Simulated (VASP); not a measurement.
# MgCd2S3 (R-3m) in VASP: a series of runs

Runs on MgCd2S3. Level: PBE. Tasks: relaxation of cell and atoms.

Program: VASP 6.6.1. These are calculated values, not measurements. Logs are shortened: lines on timing, memory, paths and dates and some standing lists are left out, and cuts for length are marked.

## Step 1: The crystal as given

Symmetry: R-3m, No. 166, trigonal system. Conventional cell: a = 6.023 Å, b = 6.023 Å, c = 12.508 Å, α = 90.00°, β = 90.00°, γ = 120.00°. Mg (site symmetry -3m) is surrounded by 6 S at 2.71 Å. Around Cd (site symmetry 3m) lie 9 S at 3.08 to 3.42 Å and 1 Cd at 3.25 Å and 3 Mg at 3.51 Å. Around S (site symmetry 2/m) lie 2 Mg at 2.71 Å and 4 S at 3.01 Å and 2 Cd at 3.08 Å.

The cell was built by a generator and needn't be a form met in nature.

## Step 2: Relaxation of cell and atoms, PBE

INCAR reads:

```
ALGO = Fast
EDIFF = 1E-4
EDIFFG = -0.08
ENCUT = 520
GGA = PE
IBRION = 2
ISIF = 3
ISMEAR = 0
LASPH = T
LCHARG = F
LREAL = F
LWAVE = F
NELM = 60
NSW = 24
PREC = Normal
SIGMA = 0.15
```

KPOINTS reads:

```
k-points
0
Gamma
  3 3 3
```

POSCAR reads:

```
MgCd2S3
1.0
    3.0116104300      1.7387540900      4.1692914200
   -3.0116104300      1.7387540900      4.1692914200
    0.0000000000     -3.4775081800      4.1692914200
Mg Cd S
1 2 3
Direct
    0.0000000000      0.0000000000      0.0000000000
    0.6299724600      0.6299724600      0.6299724600
    0.3700275400      0.3700275400      0.3700275400
    0.0000000000      0.0000000000      0.5000000000
    0.5000000000      0.0000000000      0.0000000000
    0.0000000000      0.5000000000      0.0000000000
```

Potentials or basis: VASP PAW PBE potentials, release 64 (Mg, Cd, S).

The run is started by

```console
$ cat potpaw_PBE.64/Mg/POTCAR potpaw_PBE.64/Cd/POTCAR potpaw_PBE.64/S/POTCAR > POTCAR
$ mpirun -np 1 vasp_std > vasp.out
```

OUTCAR:

```text
EDIFF = 1E-4
   EDIFFG = -0.08
   ENCUT = 520
   GGA = PE
   IBRION = 2
   ISIF = 3
   ISMEAR = 0
   LASPH = T
   LREAL = F
   NELM = 60
   NSW = 24
   PREC = Normal

 ion  position               nearest neighbor table
   1  0.000  0.000  0.000-   4 2.71   4 2.71   6 2.71   5 2.71   6 2.71   5 2.71   3 3.51   2 3.51
                             3 3.51   2 3.51   3 3.51   2 3.51
   2  0.630  0.630  0.630-   4 3.08   5 3.08   6 3.08   3 3.25   1 3.51   1 3.51   1 3.51   3 3.60
                             3 3.60   3 3.60
   3  0.370  0.370  0.370-   4 3.08   5 3.08   6 3.08   2 3.25   1 3.51   1 3.51   1 3.51   2 3.60
                             2 3.60   2 3.60
   4  0.000  0.000  0.500-   1 2.71   1 2.71   3 3.08   2 3.08
   5  0.500  0.000  0.000-   1 2.71   1 2.71   3 3.08   2 3.08
   6  0.000  0.500  0.000-   1 2.71   1 2.71   3 3.08   2 3.08

  LATTYP: Found a trigonal (rhomboedric) cell.
 ALAT       =     5.4291854005
 COS(alpha) =     0.3845989461

  Lattice vectors:

 A1 = (   3.0116104300,   1.7387540900,   4.1692914200)
 A2 = (  -3.0116104300,   1.7387540900,   4.1692914200)
 A3 = (   0.0000000000,  -3.4775081800,   4.1692914200)

Analysis of symmetry for initial positions (statically):
=====================================================================
 Subroutine PRICEL returns:
 Original cell was already a primitive cell.

 Routine SETGRP: Setting up the symmetry group for a
 trigonal (rhombohedral) supercell.

 Subroutine GETGRP returns: Found 12 space group operations
 (whereof 12 operations were pure point group operations)
 out of a pool of 12 trial point group operations.

The static configuration has the point symmetry D_3d.

Analysis of symmetry for dynamics (positions and initial velocities):
=====================================================================
 Subroutine PRICEL returns:
 Original cell was already a primitive cell.

 Routine SETGRP: Setting up the symmetry group for a
 trigonal (rhombohedral) supercell.

 Subroutine GETGRP returns: Found 12 space group operations
 (whereof 12 operations were pure point group operations)
 out of a pool of 12 trial point group operations.

The dynamic configuration has the point symmetry D_3d.

 Subroutine INISYM returns: Found 12 space group operations
 (whereof 12 operations are pure point group operations),
 and found     1 'primitive' translations

----------------------------------------------------------------------------------------

                                     Primitive cell

[... 76 lines left out ...]
   LASPH  =      T    aspherical Exc in radial PAW
   ENCUT  =  520.0 eV  38.22 Ry    6.18 a.u.  10.09 10.09 10.09*2*pi/ulx,y,z
   NELM   =     60;   NELMIN=  2; NELMDL= -5     # of ELM steps
   EDIFF  = 0.1E-03   stopping-criterion for ELM
   LREAL  =      F    real-space projection
   EDIFFG = -.8E-01   stopping-criterion for IOM
   NSW    =     24    number of steps for IOM
   IBRION =      2    ionic relax: 0-MD 1-quasi-New 2-CG
   NFREE  =      1    steps in history (QN), initial steepest desc. (CG)
   ISIF   =      3    stress and relaxation
   ISYM   =      2    0-nonsym 1-usesym 2-fastsym
   POTIM  = 0.5000    time-step for ionic-motion
   TEBEG  =    0.0;   TEEND  =   0.0 temperature during run
   PSTRESS=    0.0 pullay stress
   NELECT =      44.0000    total number of electrons
   NUPDOWN=      -1.0000    fix difference up-down
   EMIN   =  10.00;   EMAX   =-10.00  energy-range for DOS
   EFERMI =   0.00;   METHOD = LEGACY
   ISMEAR =     0;   SIGMA  =   0.15  broadening in eV -4-tet -1-fermi 0-gaus
   EFERMI_NEDOS =   21; number of points for ismear=-14 and -15
   IALGO  =     68    algorithm
   IMIX   =      4    mixing-type and parameters
     AMIX     =   0.40;   BMIX     =  1.00
     AMIX_MAG =   1.60;   BMIX_MAG =  1.00
  volume/ion in A,a.u.               =      21.83       147.33
  Fermi-wavevector in a.u.,A,eV,Ry     =   1.138000  2.150508 17.620141  1.295044
  Thomas-Fermi vector in A             =   2.274705
   LORBIT       =      0    0 simple, 1 ext, 2 COOP (PROOUT), +10 PAW based schemes
   GGA     = PE    functional components
   LHFCALC =     F    Hartree Fock is set to
   AEXX    =    0.0000 exact exchange contribution
   IVDW    =     0    specifies the selected vdW correction
   LEPSILON=     F    determine dielectric tensor
   LRPA    =     F    only Hartree local field effects (RPA)
 conjugate gradient relaxation of ions
 non-spin polarized calculation
 RMM-DIIS sequential band-by-band and
 Gauss-broadening in eV      SIGMA  =   0.15
  energy-cutoff  :      520.00
  volume of cell :      130.99
 maximum number of plane-waves:      3574
   NGX = 21   NGY = 21   NGZ = 21

--------------------------------------- Ionic step        1  -------------------------------------------

 number of electron      44.0000004 magnetization

 Free energy of the ion-electron system (eV)
  ---------------------------------------------------
  ext. energy  EPLUGINS =         0.00000000
  ---------------------------------------------------
  free energy    TOTEN  =       -15.02131185 eV

  energy without entropy =      -14.95203091  energy(sigma->0) =      -14.98667138

------------------------ aborting loop because EDIFF is reached ----------------------------------------

  FORCE on cell =-STRESS in cart. coord.  units (eV):
  Direction    XX          YY          ZZ          XY          YZ          ZX
  --------------------------------------------------------------------------------------
  -------------------------------------------------------------------------------------
  Total        0.7971920      0.7971920    -10.0099136      0.0000000     -0.0000000      0.0000000
  in kB        9.7504136      9.7504136   -122.4307332      0.0000000     -0.0000000      0.0000000
  external PRESSURE =     -34.3099687 kB  Pullay stress =       0.0000000 kB
[... 466 lines left out ...]
     25       8.2734      0.00000
     26       8.8478      0.00000

[... ionic steps 4 to 19 ...]

--------------------------------------- Ionic step       20  -------------------------------------------

 number of electron      43.9999927 magnetization

------------------------ aborting loop because EDIFF is reached ----------------------------------------
[... 75 lines left out ...]
--------------------------------------- Ionic step       22  -------------------------------------------

 number of electron      43.9999946 magnetization

 Free energy of the ion-electron system (eV)
  ---------------------------------------------------
  ext. energy  EPLUGINS =         0.00000000
  ---------------------------------------------------
  free energy    TOTEN  =       -17.26336670 eV

  energy without entropy =      -17.19177124  energy(sigma->0) =      -17.22756897

 E-fermi :   2.2502     XC(G=0):  -9.5603

 val. band max:        2.2357767719   @ k =   0.3333   0.3333   0.3333
 cond. band min:       2.3109669016   @ k =   0.3333  -0.0000  -0.0000
 fundamental gap:      0.0751901297
 Fermi energy:         2.2502211690
[... 205 lines left out ...]
  FREE ENERGIE OF THE ION-ELECTRON SYSTEM (eV)
  ---------------------------------------------------
  free  energy   TOTEN  =       -17.2633666989 eV

  energy  without entropy=      -17.1917712364  energy(sigma->0) =      -17.22756897

 reached required accuracy - stopping structural energy minimisation
```

CONTCAR:

```text
MgCd2S3
   1.00000000000000
     3.4571430851417912    1.9959824872204008    3.2264459112334536
    -3.4571430851417912    1.9959824872204008    3.2264459112334536
    -0.0000000000000000   -3.9919649744408017    3.2264459112334536
  Mg              Cd              S
     1     2     3
Direct
     0.0000000000000000    0.0000000000000000    0.0000000000000000
     0.6506614652040460    0.6506614652040460    0.6506614652040460
     0.3493385347959543    0.3493385347959543    0.3493385347959543
     0.0000000000000000    0.0000000000000000    0.5000000000000000
     0.5000000000000000    0.0000000000000000    0.0000000000000000
     0.0000000000000000    0.5000000000000000    0.0000000000000000

  0.00000000E+00  0.00000000E+00  0.00000000E+00
  0.00000000E+00  0.00000000E+00  0.00000000E+00
  0.00000000E+00  0.00000000E+00  0.00000000E+00
  0.00000000E+00  0.00000000E+00  0.00000000E+00
  0.00000000E+00  0.00000000E+00  0.00000000E+00
  0.00000000E+00  0.00000000E+00  0.00000000E+00
```

Wall time 2.1 min (1 thread of Intel Xeon Platinum 8488C (Sapphire Rapids), shared host); peak memory 0.18 GiB.

What came out:

| Item | Value |
| --- | --- |
| Free energy | -17.2634 eV |
| Relaxed volume | 22.26 Å³/atom |
| Relaxed cell | a = 5.133 Å, b = 5.133 Å, c = 5.133 Å, α = 84.68°, β = 84.68°, γ = 84.68° |
| Space group after relaxing (to 0.05 Å) | R-3m (No. 166) |
| Energy gained by relaxing | 373.7 meV/atom |
| Ionic steps | 22 |
| Pressure after relaxing | -0.2 GPa |
| Largest force after relaxing | 0.025 eV/Å |
| Band gap on the k mesh | none (metal or under the smearing width) |

Forces in eV/Å, atoms in the order of the input:
```
Mg   0.000  0.000  0.000
Cd   0.000  0.000 -0.025
Cd   0.000  0.000  0.025
S    0.000  0.000  0.000
S    0.000  0.000  0.000
S    0.000  0.000  0.000
```

Stress tensor (GPa, compression positive):
```
-0.06  0.00  0.00
 0.00 -0.06  0.00
 0.00  0.00 -0.38
```

Step by step:
```
step  energy change (eV)  largest force (eV/Å)  pressure (GPa)  volume (Å³)
   1              0.0000                0.1189           -3.43       130.99
   2             -0.8259                0.3122            0.15       122.00
   3              2.1533                6.6530           43.43        93.44
   4             -1.2065                0.1953            3.16       116.96
   5             -1.2842                0.5973           11.85       108.05
   6             -1.3736                0.1167            7.11       112.07
   7             -1.7397                0.9559            6.51       115.28
   8             -1.7487                2.2074            6.63       118.20
   9             -1.7937                1.6906            6.23       117.16
  10             -2.1152                0.9446            0.71       127.27
  11             -2.1497                0.7911           -0.86       131.61
  12             -2.1509                0.7639           -1.32       132.55
  13             -2.1979                0.4217           -0.57       131.37
  14             -2.2182                0.2455            0.02       130.51
  15             -2.2233                0.1167            0.99       128.80
  16             -2.2269                0.1056            0.61       129.55
  17             -2.2269                0.0017            0.80       129.38
  18             -2.2269                0.0887            0.93       129.47
  19             -2.2360                0.0064            0.44       131.12
  20             -2.2393                0.0303           -0.01       132.89
  21             -2.2390                0.0407           -0.14       133.44
  22             -2.2421                0.0255           -0.17       133.58
```

Final structure:
```yaml
crystal:
  lattice:
    - [3.45714, 1.99598, 3.22645]
    - [-3.45714, 1.99598, 3.22645]
    - [0.00000, -3.99196, 3.22645]
  atoms:
    - { symbol: Mg, position: [0.00000, 0.00000, 0.00000] }
    - { symbol: Cd, position: [0.65066, 0.65066, 0.65066] }
    - { symbol: Cd, position: [0.34934, 0.34934, 0.34934] }
    - { symbol: S, position: [0.00000, 0.00000, 0.50000] }
    - { symbol: S, position: [0.50000, 0.00000, 0.00000] }
    - { symbol: S, position: [0.00000, 0.50000, 0.00000] }
```

Caveat: the k mesh is coarse (spacing up to 0.44 Å⁻¹), so the values aren't converged; the relaxation stopped at a loose force limit of 0.08 eV/Å, so its end isn't a converged minimum.

## Step 3: Relaxation of cell and atoms, PBE

This run uses another cell than the first one, of 23.31 Å³/atom, 1.068 times its volume.

INCAR is that of step 2.

KPOINTS is that of step 2.

POSCAR reads:

```
MgCd2S3
1.0
    5.2819833100      0.0000000000      0.0000000000
   -2.6409916500      4.5743317300      0.0000000000
    0.0000000000      0.0000000000      5.7888978700
Mg Cd S
1 2 3
Direct
    0.0000000000      0.0000000000      0.0000000000
    0.3333333300      0.6666666700      0.0000000000
    0.6666666700      0.3333333300      0.0000000000
    0.3333333300      0.6666666700      0.5000000000
    0.6666666700      0.3333333300      0.5000000000
    0.0000000000      0.0000000000      0.5000000000
```

Potentials or basis: VASP PAW PBE potentials, release 64 (Mg, Cd, S).

The run is started by

```console
$ cat potpaw_PBE.64/Mg/POTCAR potpaw_PBE.64/Cd/POTCAR potpaw_PBE.64/S/POTCAR > POTCAR
$ mpirun -np 1 vasp_std > vasp.out
```

Run time: 51 s. Hardware: 1 thread of Intel Xeon Platinum 8488C (Sapphire Rapids), shared host; peak memory 0.18 GiB.

The run converged. Its results:

* Free energy: -13.4266 eV
* Relaxed volume: 20.78 Å³/atom
* Relaxed cell: a = 5.247 Å, b = 5.247 Å, c = 5.230 Å, α = 90.00°, β = 90.00°, γ = 120.00°
* Space group after relaxing (to 0.05 Å): P6/mmm (No. 191)
* Energy gained by relaxing: 76.6 meV/atom
* Ionic steps: 8
* Pressure after relaxing: -0.2 GPa
* Band gap on the k mesh: none (metal or under the smearing width)

Stress tensor (GPa, compression positive):
```
-0.39  0.00  0.00
 0.00 -0.39  0.00
 0.00  0.00  0.04
```

The path:
| step | energy change (eV) | largest force (eV/Å) | pressure (GPa) | volume (Å³) |
| --- | --- | --- | --- | --- |
| 1 | 0.0000 | 0.0000 | -4.90 | 139.87 |
| 2 | -0.3444 | 0.0000 | -1.24 | 125.88 |
| 3 | -0.3785 | 0.0000 | 0.35 | 121.28 |
| 4 | -0.3791 | 0.0000 | 0.94 | 120.23 |
| 5 | -0.3793 | 0.0000 | 0.76 | 120.61 |
| 6 | -0.4343 | 0.0000 | 1.18 | 120.74 |
| 7 | -0.4443 | 0.0000 | 1.45 | 120.78 |
| 8 | -0.4596 | 0.0000 | -0.25 | 124.67 |

Final structure:
```xyz
6
Lattice="5.2466 0.0000 0.0000 -2.6233 4.5437 0.0000 0.0000 0.0000 5.2295" Properties=species:S:1:pos:R:3 pbc="T T T"
Mg    0.0000    0.0000    0.0000
Cd    0.0000    3.0291    5.2295
Cd    2.6233    1.5146    0.0000
S     0.0000    3.0291    2.6148
S     2.6233    1.5146    2.6148
S     0.0000    0.0000    2.6148
```

Levels at points of the mesh, in eV from the Fermi level:
| k point | band 19 | band 20 | band 21 | band 22 | band 23 | band 24 |
| --- | --- | --- | --- | --- | --- | --- |
| (0.00, 0.00, 0.00) | -3.26 | -2.33 | -2.01 | 1.87 | 1.87 | 2.51 |

Caveat: the k mesh is coarse (spacing up to 0.46 Å⁻¹), so the values aren't converged; the relaxation stopped at a loose force limit of 0.08 eV/Å, so its end isn't a converged minimum.

## Step 4: Relaxation of cell and atoms, PBE

This run uses another cell than the first one, of 19.44 Å³/atom, 0.890 times its volume.

INCAR is that of step 3.

KPOINTS reads:

```
k-points
0
Gamma
  4 4 2
```

POSCAR reads:

```
MgCd2S3
1.0
    3.8011030900      0.0000000000      0.0000000000
   -1.9005515500      3.2918518400      0.0000000000
    0.0000000000      0.0000000000      9.3217528200
Mg Cd S
1 2 3
Direct
    0.0000000000      0.0000000000      0.0000000000
    0.6666666700      0.3333333300      0.6667000000
    0.3333333300      0.6666666700      0.3333000000
    0.3333333300      0.6666666700      0.8333000000
    0.6666666700      0.3333333300      0.1667000000
    0.0000000000      0.0000000000      0.5000000000
```

The run is started by

```console
$ cat potpaw_PBE.64/Mg/POTCAR potpaw_PBE.64/Cd/POTCAR potpaw_PBE.64/S/POTCAR > POTCAR
$ mpirun -np 1 vasp_std > vasp.out
```

Run time: 43 s. Hardware: 1 thread of Intel Xeon Platinum 8488C (Sapphire Rapids), shared host; peak memory 0.19 GiB.

Results (log left out):

- Free energy: -20.0744 eV
- Relaxed volume: 19.93 Å³/atom
- Relaxed cell: a = 3.841 Å, b = 3.841 Å, c = 9.357 Å, α = 90.00°, β = 90.00°, γ = 120.00°
- Space group after relaxing (to 0.05 Å): P-3m1 (No. 164)
- Energy gained by relaxing: 18.2 meV/atom
- Ionic steps: 8
- Pressure after relaxing: 0.0 GPa
- Largest force after relaxing: 0.060 eV/Å
- Band gap on the k mesh: 0.90 eV, indirect (least direct gap 1.44 eV)

Forces on the atoms (eV/Å):
```
Mg   0.000  0.000  0.000
Cd   0.000  0.000 -0.033
Cd   0.000  0.000  0.033
S    0.000  0.000 -0.060
S    0.000  0.000  0.060
S    0.000  0.000  0.000
```

Stress tensor (GPa, compression positive):
```
-0.11  0.00  0.00
 0.00 -0.11  0.00
 0.00  0.00  0.10
```

The path:
| step | energy change (eV) | largest force (eV/Å) | pressure (GPa) | volume (Å³) |
| --- | --- | --- | --- | --- |
| 1 | 0.0000 | 0.7854 | 2.43 | 116.64 |
| 2 | -0.0658 | 0.3950 | -0.96 | 121.69 |
| 3 | -0.0658 | 0.4094 | -1.03 | 121.70 |
| 4 | -0.0914 | 0.2261 | -0.63 | 120.70 |
| 5 | -0.1037 | 0.2058 | 0.11 | 119.23 |
| 6 | -0.1039 | 0.2185 | 0.16 | 119.33 |
| 7 | -0.1083 | 0.0838 | -0.04 | 119.50 |
| 8 | -0.1091 | 0.0599 | -0.04 | 119.58 |

Final structure:
```xyz
6
Lattice="3.8415 0.0000 0.0000 -1.9207 3.3268 0.0000 0.0000 0.0000 9.3571" Properties=species:S:1:pos:R:3 pbc="T T T"
Mg    0.0000    0.0000    0.0000
Cd    1.9207    1.1089    6.2820
Cd    0.0000    2.2179    3.0751
S     0.0000    2.2179    7.9118
S     1.9207    1.1089    1.4452
S     0.0000    0.0000    4.6785
```

Levels at points of the mesh, in eV from the valence-band top:
```csv
k point,band 20,band 21,band 22,band 23,band 24,band 25
"(0.00, 0.00, 0.00)",-0.44,0.00,0.00,1.56,3.94,4.02
"(0.50, 0.00, 0.00)",-1.04,-0.89,-0.54,0.90,3.99,4.24
"(0.00, 0.00, 0.50)",-0.30,-0.08,-0.08,2.86,3.37,3.83
"(0.50, 0.00, 0.50)",-1.55,-0.15,-0.10,1.80,2.58,3.80
```

Caveat: the k mesh is coarse (spacing up to 0.48 Å⁻¹), so the values aren't converged; the relaxation stopped at a loose force limit of 0.08 eV/Å, so its end isn't a converged minimum. A k mesh can miss the band edges.
